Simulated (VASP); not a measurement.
These are PBE GGA, VASP's PBE PAW potentials (set 64) (plane waves; VASP 6.6.1) values and carry that method's errors.

Input for VASP

KPOINTS:
```
k-points along high-symmetry lines
15
Line-mode
Reciprocal
  0.000000   0.000000   0.000000 ! GAMMA
  0.500000   0.000000   0.500000 ! X

  0.500000   0.000000   0.500000 ! X
  0.625000   0.250000   0.625000 ! U

  0.375000   0.375000   0.750000 ! K
  0.000000   0.000000   0.000000 ! GAMMA

  0.000000   0.000000   0.000000 ! GAMMA
  0.500000   0.500000   0.500000 ! L

  0.500000   0.500000   0.500000 ! L
  0.500000   0.250000   0.750000 ! W

  0.500000   0.250000   0.750000 ! W
  0.500000   0.000000   0.500000 ! X
```

File POSCAR:
```
Pd
1
    0.0000000000     1.9690748081     1.9690748081
    1.9690748081     0.0000000000     1.9690748081
    1.9690748081     1.9690748081     0.0000000000
Pd
1
Direct
  0.0000000000   0.0000000000   0.0000000000
```

**INCAR**
```
ALGO = Normal
EDIFF = 1E-7
ENCUT = 400
GGA = PE
ICHARG = 11
ISMEAR = 0
LASPH = .True.
LCHARG = .False.
LMAXMIX = 4
LORBIT = 11
LREAL = .False.
LWAVE = .False.
NELM = 100
PREC = Accurate
SIGMA = 0.05
SYSTEM = Pd
```

POTCAR, in this order: Pd (PBE.64 set). Program: vasp_std. Read from the step before: CHGCAR.

What VASP printed:

**OSZICAR**
```
       N       E                     dE             d eps       ncg     rms          rms(c)
DAV:   1     0.324189656826E+02    0.32419E+02   -0.45265E+03  1644   0.820E+02
DAV:   2    -0.514980415058E+01   -0.37569E+02   -0.36333E+02  1750   0.173E+02
DAV:   3    -0.544003337853E+01   -0.29023E+00   -0.28886E+00  1851   0.172E+01
DAV:   4    -0.544169350276E+01   -0.16601E-02   -0.16599E-02  2029   0.121E+00
DAV:   5    -0.544171292558E+01   -0.19423E-04   -0.19423E-04  1981   0.101E-01
DAV:   6    -0.544171320312E+01   -0.27754E-06   -0.27657E-06  2084   0.932E-03
DAV:   7    -0.544171320697E+01   -0.38505E-08   -0.42637E-08  1852   0.847E-04
   1 F= -.54417132E+01 E0= -.54397389E+01  d E =-.394862E-02
```

File OUTCAR:
```
 val. band max:        9.4005559572   @ k =   0.5536   0.1071   0.5536

 cond. band min:       9.4253920116   @ k =   0.5446   0.0893   0.5446



 k-point     1 :       0.0000    0.0000    0.0000
  band No.  band energies     occupation
      1       2.3350      2.00000
      2       6.5273      2.00000
      3       6.5273      2.00000
      4       6.5273      2.00000
      5       8.0501      2.00000
      6       8.0501      2.00000
      7      26.3804      0.00000
      8      30.9617      0.00000
      9      30.9617      0.00000

 k-point     2 :       0.0357    0.0000    0.0357
  band No.  band energies     occupation
      1       2.3954      2.00000
      2       6.4949      2.00000
      3       6.5540      2.00000
      4       6.5540      2.00000
      5       8.0167      2.00000
      6       8.0630      2.00000
      7      26.4433      0.00000
      8      30.7073      0.00000
      9      30.9195      0.00000

 k-point     3 :       0.0714    0.0000    0.0714
  band No.  band energies     occupation
      1       2.5743      2.00000
      2       6.4002      2.00000
      3       6.6337      2.00000
      4       6.6337      2.00000
      5       7.9205      2.00000
      6       8.1009      2.00000
      7      26.6272      0.00000
      8      30.1305      0.00000
      9      30.7655      0.00000

 k-point     4 :       0.1071    0.0000    0.1071
  band No.  band energies     occupation
      1       2.8637      2.00000
      2       6.2510      2.00000
      3       6.7648      2.00000
      4       6.7648      2.00000
      5       7.7735      2.00000
      6       8.1625      2.00000
      7      26.9173      0.00000
      8      29.4861      0.00000
      9      30.4297      0.00000

 k-point     5 :       0.1429    0.0000    0.1429
  band No.  band energies     occupation
      1       3.2473      2.00000
      2       6.0586      2.00000
      3       6.9456      2.00000
      4       6.9456      2.00000
...
```

The density is held fixed in this step, so its total energy and stress have no physical meaning.

The crystal is Pd in the fcc structure, run without spin polarization. It is a metal: the "val. band max" and "cond. band min" above are only levels next to the Fermi level at the sampled points of the path, and their spacing is no band gap. It was relaxed first.
